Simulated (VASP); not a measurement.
Calculation: PBE GGA, VASP's PBE PAW potentials (set 64) (plane waves; VASP 6.6.1).

A VASP calculation is set up with these files.

File KPOINTS:
```
Automatic mesh
0
Gamma
2 2 2
0 0 0
```

**POSCAR**
```
In8As5Sb3
1
    0.0000000000     6.3647848265     6.3596735581
    6.3596735581     0.0000000000     6.3596735581
    6.3596735581     6.3647848265     0.0000000000
In As Sb
8 5 3
Direct
  0.0121701411   0.9962667537   0.9952963514
  0.9962667537   0.0121701411   0.4962667537
  0.0090498480   0.4914669553   0.0080162415
  0.9962667537   0.4952963514   0.4962667537
  0.4914669553   0.0090498480   0.9914669553
  0.4952963514   0.9962667537   0.5121701411
  0.4914669553   0.5080162415   0.9914669553
  0.5080162415   0.4914669553   0.5090498480
  0.1248888755   0.1248888755   0.1251111245
  0.1250000000   0.1250000000   0.6250000000
  0.1248888755   0.6251111245   0.1251111245
  0.6251111245   0.1248888755   0.6248888755
  0.6251111245   0.6251111245   0.6248888755
  0.1246273421   0.6253726579   0.6246273421
  0.6253726579   0.1246273421   0.1253726579
  0.6250000000   0.6250000000   0.1250000000
```

**INCAR**
```
# general
SYSTEM  = In8As5Sb3
PREC    = Accurate
ENCUT   = 400
LREAL   = Auto   # projection in real space or not
LASPH   = T

# electronic loop
EDIFF   = 1E-6
NELM    = 100   # most electronic steps
ALGO    = Normal   # blocked Davidson
LMAXMIX = 4   # l cut-off of mixed one-centre charges

# smearing
ISMEAR  = 0
SIGMA   = 0.05   # width (eV)

# functional
GGA     = PE   # PBE

# output
LWAVE   = T
LCHARG  = F
```

POTCAR, in this order: In_d As Sb (PBE.64 set). Program: vasp_std.

Output of the run:

OSZICAR:
```
       N       E                     dE             d eps       ncg     rms          rms(c)
DAV:   1     0.133667643856E+04    0.13367E+04   -0.52691E+04   688   0.148E+03
DAV:   2     0.134449546409E+03   -0.12022E+04   -0.11664E+04   712   0.416E+02
DAV:   3    -0.472703940460E+02   -0.18172E+03   -0.17485E+03   802   0.189E+02
DAV:   4    -0.592282264176E+02   -0.11958E+02   -0.11744E+02   800   0.488E+01
DAV:   5    -0.598301449694E+02   -0.60192E+00   -0.59993E+00   968   0.994E+00    0.121E+01
DAV:   6    -0.581996644466E+02    0.16305E+01   -0.33306E+00   898   0.124E+01    0.661E+00
DAV:   7    -0.581091319895E+02    0.90532E-01   -0.18238E+00   912   0.442E+00    0.187E+00
DAV:   8    -0.581084531797E+02    0.67881E-03   -0.23721E-01   884   0.310E+00    0.895E-01
DAV:   9    -0.581118025265E+02   -0.33493E-02   -0.30068E-02   856   0.109E+00    0.547E-01
DAV:  10    -0.581157835176E+02   -0.39810E-02   -0.72563E-03  1008   0.461E-01    0.222E-01
DAV:  11    -0.581165974467E+02   -0.81393E-03   -0.11225E-03   940   0.180E-01    0.956E-02
DAV:  12    -0.581166779965E+02   -0.80550E-04   -0.23029E-04   912   0.866E-02    0.217E-02
DAV:  13    -0.581166865212E+02   -0.85247E-05   -0.35318E-05   872   0.319E-02    0.201E-02
DAV:  14    -0.581166915491E+02   -0.50279E-05   -0.11905E-05   756   0.177E-02    0.586E-03
DAV:  15    -0.581166928175E+02   -0.12684E-05   -0.98187E-07   456   0.638E-03    0.256E-03
DAV:  16    -0.581166928426E+02   -0.25131E-07   -0.88848E-07   460   0.432E-03
   1 F= -.58116693E+02 E0= -.58112424E+02  d E =-.853748E-02
```

File OUTCAR:
```
------------------------ aborting loop because EDIFF is reached ----------------------------------------
  FORCE on cell =-STRESS in cart. coord.  units (eV):
  Direction    XX          YY          ZZ          XY          YZ          ZX
  --------------------------------------------------------------------------------------
  Total        0.9877543      1.4475860      0.9877543      0.0000000      0.0000000      0.0000000
  in kB        3.0738039      4.5047592      3.0738039      0.0000000      0.0000000      0.0000000
  external PRESSURE =       3.5507890 kB  Pullay stress =       0.0000000 kB
  volume of cell :      514.85
      direct lattice vectors                 reciprocal lattice vectors
     0.000000000  6.364784827  6.359673558    -0.078620388  0.078557251  0.078620388
     6.359673558  0.000000000  6.359673558     0.078620388 -0.078557251  0.078620388
     6.359673558  6.364784827  0.000000000     0.078620388  0.078557251 -0.078620388
 POSITION                                       TOTAL-FORCE (eV/Angst)
 -----------------------------------------------------------------------------------
     12.66569      6.41231      6.41333        -0.029462     -0.023561      0.029462
      3.23349      9.49965      6.41333         0.029462      0.023561      0.029462
      3.17655      0.10862      3.18312        -0.021868      0.053451      0.021868
      6.30602      9.49965      9.48585        -0.029462      0.023561     -0.029462
      6.36296      9.43856      3.18312         0.021868     -0.053451      0.021868
      9.59317      6.41231      9.48585         0.029462     -0.023561     -0.029462
      9.53622      9.43856      6.35639        -0.021868     -0.053451     -0.021868
      6.36296      6.47341      6.35639         0.021868      0.053451     -0.021868
      1.58992      1.59120      1.58850        -0.000000      0.000000     -0.026365
      4.76976      4.77359      1.58992        -0.000000      0.000000     -0.000000
      4.77117      1.59120      4.76976         0.026365      0.000000     -0.000000
      4.76834      7.95598      4.76976        -0.026365      0.000000     -0.000000
      7.94959      7.95598      7.95101        -0.000000      0.000000      0.026365
      7.94959      4.76884      4.76976        -0.000000     -0.043976     -0.000000
      1.58992      4.77833      4.76976        -0.000000      0.043976     -0.000000
      4.76976      4.77359      7.94959        -0.000000      0.000000     -0.000000
 -----------------------------------------------------------------------------------
    total drift:                               -0.000000      0.000002     -0.000001
  FREE ENERGIE OF THE ION-ELECTRON SYSTEM (eV)
  ---------------------------------------------------
  free  energy   TOTEN  =       -58.1166928426 eV

  energy  without entropy=      -58.1081553655  energy(sigma->0) =      -58.11242410
```
(Selected blocks of OUTCAR.)
